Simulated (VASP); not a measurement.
# YSb (F-43m) in VASP: a series of runs

The runs below take YSb through dielectric tensor, vibrations by perturbation theory, with PBE, PBEsol.

Everything below comes from runs of VASP 6.6.1. Logs are shortened: lines on timing, memory, paths and dates and some standing lists are left out, and cuts for length are marked.

## (1) The cell of the first run

Symmetry: F-43m, No. 216, cubic system. Conventional cell: a = 6.937 Å, b = 6.937 Å, c = 6.937 Å, α = 90.00°, β = 90.00°, γ = 90.00°. Y (site symmetry -43m) has 4 Sb at 3.00 Å within 4.0 Å. Within 4.0 Å of Sb (site symmetry -43m) lie 4 Y at 3.00 Å.

## (2) Dielectric tensor, PBE

Input file INCAR:

```
ALGO = Normal ; EDIFF = 1E-8
ENCUT = 400 ; GGA = PE
GGA_COMPAT = F ; ISIF = 2
ISMEAR = 0 ; LASPH = T
LCHARG = F ; LEPSILON = T
LREAL = F ; LWAVE = F
NELM = 120 ; PREC = Accurate
SIGMA = 0.01
```

Input file KPOINTS:

```
k-points
0
Gamma
  6 6 6
```

Input file POSCAR:

```
YSb
1.0
    0.0000000000      3.4682596666      3.4682596666
    3.4682596666      0.0000000000      3.4682596666
    3.4682596666      3.4682596666      0.0000000000
Y Sb
1 1
Direct
    0.0000000000      0.0000000000      0.0000000000
    0.2500000000      0.2500000000      0.2500000000
```

Potentials or basis: VASP PAW PBE potentials, release 64 (Y_sv, Sb).

Command:

```sh
$ cat potpaw_PBE.64/Y_sv/POTCAR potpaw_PBE.64/Sb/POTCAR > POTCAR
$ mpirun -np 1 vasp_std > vasp.out
```

OUTCAR:

```text
EDIFF = 1E-8
   ENCUT = 400
   GGA = PE
   ISIF = 2
   ISMEAR = 0
   LASPH = T
   LEPSILON = T
   LREAL = F
   NELM = 120
   PREC = Accurate

 ion  position               nearest neighbor table
   1  0.000  0.000  0.000-   2 3.00   2 3.00   2 3.00   2 3.00
   2  0.250  0.250  0.250-   1 3.00   1 3.00   1 3.00   1 3.00

  LATTYP: Found a face centered cubic cell.
 ALAT       =     6.9365193332

  Lattice vectors:

 A1 = (   0.0000000000,   3.4682596666,   3.4682596666)
 A2 = (   3.4682596666,   0.0000000000,   3.4682596666)
 A3 = (   3.4682596666,   3.4682596666,   0.0000000000)

Analysis of symmetry for initial positions (statically):
=====================================================================
 Subroutine PRICEL returns:
 Original cell was already a primitive cell.

 Routine SETGRP: Setting up the symmetry group for a
 face centered cubic supercell.

 Subroutine GETGRP returns: Found 24 space group operations
 (whereof 24 operations were pure point group operations)
 out of a pool of 48 trial point group operations.

The static configuration has the point symmetry T_d .

Analysis of symmetry for dynamics (positions and initial velocities):
=====================================================================
 Subroutine PRICEL returns:
 Original cell was already a primitive cell.

 Routine SETGRP: Setting up the symmetry group for a
 face centered cubic supercell.

 Subroutine GETGRP returns: Found 24 space group operations
 (whereof 24 operations were pure point group operations)
 out of a pool of 48 trial point group operations.

The dynamic configuration has the point symmetry T_d .

 Subroutine INISYM returns: Found 24 space group operations
 (whereof 24 operations are pure point group operations),
 and found     1 'primitive' translations

----------------------------------------------------------------------------------------

                                     Primitive cell

  volume of cell :      83.4382

  direct lattice vectors                    reciprocal lattice vectors
     0.000000000  3.468259667  3.468259667    -0.144164523  0.144164523  0.144164523
     3.468259667  0.000000000  3.468259667     0.144164523 -0.144164523  0.144164523
     3.468259667  3.468259667  0.000000000     0.144164523  0.144164523 -0.144164523

  length of vectors
     4.904859858  4.904859858  4.904859858     0.249700278  0.249700278  0.249700278

  position of ions in fractional coordinates (direct lattice)
     0.000000000  0.000000000  0.000000000
     0.250000000  0.250000000  0.250000000

  ion indices of the primitive-cell ions
   primitive index   ion index
                 1           1
                 2           2

----------------------------------------------------------------------------------------

 KPOINTS: k-points

Automatic generation of k-mesh.
 Grid dimensions read from file:
 generate k-points for:    6    6    6

 Generating k-lattice:

  Cartesian coordinates                     Fractional coordinates (reciprocal lattice)
    -0.024027420  0.024027420  0.024027420     0.166666667  0.000000000  0.000000000
     0.024027420 -0.024027420  0.024027420     0.000000000  0.166666667  0.000000000
     0.024027420  0.024027420 -0.024027420     0.000000000  0.000000000  0.166666667

  Length of vectors
     0.041616713  0.041616713  0.041616713

  Shift w.r.t. Gamma in fractional coordinates (k-lattice)
     0.000000000  0.000000000  0.000000000

 Subroutine IBZKPT returns following result:
[... 65 lines left out ...]
   GGA     = PE    functional components
   LHFCALC =     F    Hartree Fock is set to
   AEXX    =    0.0000 exact exchange contribution
   IVDW    =     0    specifies the selected vdW correction
   LEPSILON=     T    determine dielectric tensor
   LRPA    =     F    only Hartree local field effects (RPA)
 non-spin polarized calculation
 Gauss-broadening in eV      SIGMA  =   0.01
  energy-cutoff  :      400.00
  volume of cell :       83.44
 maximum number of plane-waves:      1527
   NGX = 15   NGY = 15   NGZ = 15

--------------------------------------- Ionic step        1  -------------------------------------------

 number of electron      16.0000002 magnetization

 E-fermi :   1.7654     XC(G=0):  -7.9979

 val. band max:        1.6851546488   @ k =   0.5000   0.5000   0.0000
 cond. band min:       3.1308763979   @ k =   0.5000   0.5000   0.0000
 fundamental gap:      1.4457217490
 Fermi energy:         1.7653658705

 k-point     1 :       0.0000    0.0000    0.0000
  band No.  band energies     occupation
      1     -40.7127      2.00000
      2     -20.6717      2.00000
      3     -20.6717      2.00000
      4     -20.6717      2.00000
      5      -6.2200      2.00000
      6       1.1598      2.00000
      7       1.1598      2.00000
      8       1.1598      2.00000
      9       4.4316      0.00000
     10       4.4316      0.00000
     11       4.5048      0.00000
     12       7.8383      0.00000
[... 211 lines left out ...]
 k-point    16 :      -0.3333    0.5000    0.1667
  band No.  band energies     occupation
      1     -40.7112      2.00000
      2     -20.7018      2.00000
      3     -20.6860      2.00000
      4     -20.6830      2.00000
      5      -5.4891      2.00000
      6       0.1768      2.00000
      7       1.0495      2.00000
      8       1.6256      2.00000
      9       3.1927      0.00000
     10       4.3468      0.00000
     11       4.8652      0.00000
     12       5.3446      0.00000

  FORCE on cell =-STRESS in cart. coord.  units (eV):
  Direction    XX          YY          ZZ          XY          YZ          ZX
  --------------------------------------------------------------------------------------
  -------------------------------------------------------------------------------------
  Total        0.1395318      0.1395318      0.1395318     -0.0000000     -0.0000000      0.0000000
  in kB        2.6792846      2.6792846      2.6792846     -0.0000000     -0.0000000      0.0000000
  external PRESSURE =       2.6792846 kB  Pullay stress =       0.0000000 kB

 VOLUME and BASIS-vectors are now :
 -----------------------------------------------------------------------------
  energy-cutoff  :      400.00
  volume of cell :       83.44
      direct lattice vectors                 reciprocal lattice vectors
     0.000000000  3.468259667  3.468259667    -0.144164523  0.144164523  0.144164523
     3.468259667  0.000000000  3.468259667     0.144164523 -0.144164523  0.144164523
     3.468259667  3.468259667  0.000000000     0.144164523  0.144164523 -0.144164523

 POSITION                                       TOTAL-FORCE (eV/Angst)
 -----------------------------------------------------------------------------------
      0.00000      0.00000      0.00000         0.000000      0.000000      0.000000
      1.73413      1.73413      1.73413        -0.000000     -0.000000     -0.000000
 -----------------------------------------------------------------------------------
    total drift:                                0.000000      0.000000      0.000000

  FREE ENERGIE OF THE ION-ELECTRON SYSTEM (eV)
  ---------------------------------------------------
  free  energy   TOTEN  =       -11.8293048100 eV

  energy  without entropy=      -11.8293048100  energy(sigma->0) =      -11.82930481

 HEAD OF MICROSCOPIC STATIC DIELECTRIC TENSOR (INDEPENDENT PARTICLE, excluding Hartree and local field effects)
 ------------------------------------------------------
           8.946166     0.000000    -0.000000
           0.000000     8.946166     0.000000
          -0.000000     0.000000     8.946166
 ------------------------------------------------------

 Free energy of the ion-electron system (eV)
  ---------------------------------------------------
  ---------------------------------------------------
  free energy    TOTEN  =        -1.76878508 eV

  energy without entropy =       -1.76878508

------------------------ aborting loop because EDIFF is reached ----------------------------------------

--------------------------------------- Ionic step        2  -------------------------------------------

------------------------ aborting loop because EDIFF is reached ----------------------------------------

--------------------------------------- Ionic step        3  -------------------------------------------

 Free energy of the ion-electron system (eV)
  ---------------------------------------------------
  ---------------------------------------------------
  free energy    TOTEN  =        -1.76877262 eV

  energy without entropy =       -1.76877262

------------------------ aborting loop because EDIFF is reached ----------------------------------------

 PIEZOELECTRIC TENSOR FIELD DIRECTION 3  (e Angst)
 -----------------------------------------------------------------------------
     0.00047 -2.80784  0.00000           ( -0.00002  0.34050  0.00000)
    -2.80784  0.00047  0.00000           (  0.34050 -0.00002  0.00000)
     0.00000  0.00000 -0.00089           (  0.00000  0.00000 -0.00003)

 PIEZOELECTRIC TENSOR FIELD DIRECTION 3  (C/m^2)
 -----------------------------------------------------------------------------
     0.00009 -0.53916  0.00000
    -0.53916  0.00009  0.00000
     0.00000  0.00000 -0.00017

 MACROSCOPIC STATIC DIELECTRIC TENSOR (including local field effects in DFT)
 ------------------------------------------------------
           7.781503    -0.000000    -0.000000
           0.000000     7.781503    -0.000000
           0.000000    -0.000000     7.781503
 ------------------------------------------------------

 PIEZOELECTRIC TENSOR (including local field effects)  for field in x, y, z        (e  Angst)
          XX          YY          ZZ          XY          YZ          ZX
  --------------------------------------------------------------------------------
  x    -0.00000     0.00000    -0.00000     0.00000    -2.81504    -0.00000
  y    -0.00000     0.00000    -0.00000     0.00000     0.00000    -2.81504
  z    -0.00000    -0.00000    -0.00000    -2.81504     0.00000     0.00000

 PIEZOELECTRIC TENSOR (including local field effects)  for field in x, y, z        (C/m^2)
          XX          YY          ZZ          XY          YZ          ZX
  --------------------------------------------------------------------------------
  x    -0.00000     0.00000    -0.00000     0.00000    -0.54054    -0.00000
  y    -0.00000     0.00000    -0.00000     0.00000     0.00000    -0.54054
  z    -0.00000    -0.00000    -0.00000    -0.54054     0.00000     0.00000

 BORN EFFECTIVE CHARGES (including local field effects) (in |e|, cummulative output)
 ---------------------------------------------------------------------------------
 ion    1
    1     2.71515     0.00000    -0.00000
    2     0.00000     2.71515     0.00000
    3    -0.00000     0.00000     2.71515
 ion    2
    1    -2.71515    -0.00000     0.00000
    2    -0.00000    -2.71515    -0.00000
    3     0.00000    -0.00000    -2.71515
```

It took 4 min on 1 thread of Intel Xeon 8481C, shared host; peak memory 0.26 GiB.

What came out:

- Band gap on the k mesh: 1.45 eV
- Electronic dielectric tensor (diagonal): 7.78
- Born charges (mean of the diagonal): Y +2.72; Sb -2.72 e

Levels at points of the mesh, in eV from the valence-band top:
```tsv
k point	band 6	band 7	band 8	band 9	band 10	band 11
(0.00, 0.00, 0.00)	-0.53	-0.53	-0.53	2.75	2.75	2.82
(0.50, 0.00, 0.00)	-1.69	-0.30	-0.30	2.78	2.98	2.98
(0.50, 0.50, 0.00)	-1.85	0.00	0.00	1.45	2.64	3.34
```

Electronic dielectric tensor:
```
7.78 0.00 0.00
0.00 7.78 0.00
0.00 0.00 7.78
```

Born effective charge tensors (e):
atom 1, Y
```
2.72 0.00 0.00
0.00 2.72 0.00
0.00 0.00 2.72
```
atom 2, Sb
```
-2.72  0.00  0.00
 0.00 -2.72  0.00
 0.00  0.00 -2.72
```

Caveat: the structure was generated, so it needn't be the stable form of YSb; spin-orbit coupling is left out, which moves the levels of the heavy elements. A k mesh can miss the band edges.

[end of part 1 of 2]
